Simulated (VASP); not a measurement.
A run of VASP 6.6.1:

Contents of INCAR:

```
SYSTEM = GaF
PREC = Accurate ; ENCUT = 600
EDIFF = 1E-6 ; ISMEAR = -1
SIGMA = 0.05 ; LREAL = .FALSE.
LASPH = .TRUE. ; NELM = 80
ALGO = Normal ; ISIF = 3
LWAVE = .FALSE. ; LCHARG = .FALSE.
GGA = RE ; LUSE_VDW = .TRUE.
AGGAC = 0.0 ; IBRION = 2
NSW = 40 ; EDIFFG = -0.01
```

Contents of KPOINTS:

```
Automatic mesh
0
G
  9 9 9
  0 0 0
```

The input POSCAR:

```
GaF
1.0
    0.0000000000      2.5769602800      2.5769602800
    2.5769602800      0.0000000000      2.5769602800
    2.5769602800      2.5769602800      0.0000000000
Ga F
1 1
Direct
    0.2500000000      0.2500000000      0.2500000000
    0.0000000000      0.0000000000      0.0000000000
```

Potentials or basis: VASP PAW PBE potentials, release 64 (Ga_d, F).

Launch:

```bash
$ cat potpaw_PBE.64/Ga_d/POTCAR potpaw_PBE.64/F/POTCAR > POTCAR
$ mpirun -np 1 vasp_std > vasp.out
```

Hardware: 1 thread of Intel(R) Xeon(R) Platinum 8259CL CPU @ 2.50GHz (Skylake/Cascade Lake) (shared host).

**Question.** How long does it take, and how much memory?

**Answer.** It took 10 min on 1 thread of Intel(R) Xeon(R) Platinum 8259CL CPU @ 2.50GHz (Skylake/Cascade Lake), on a shared host, peak memory 0.36 GiB. Counts: scf iterations 86, k points 35, ion steps 19.
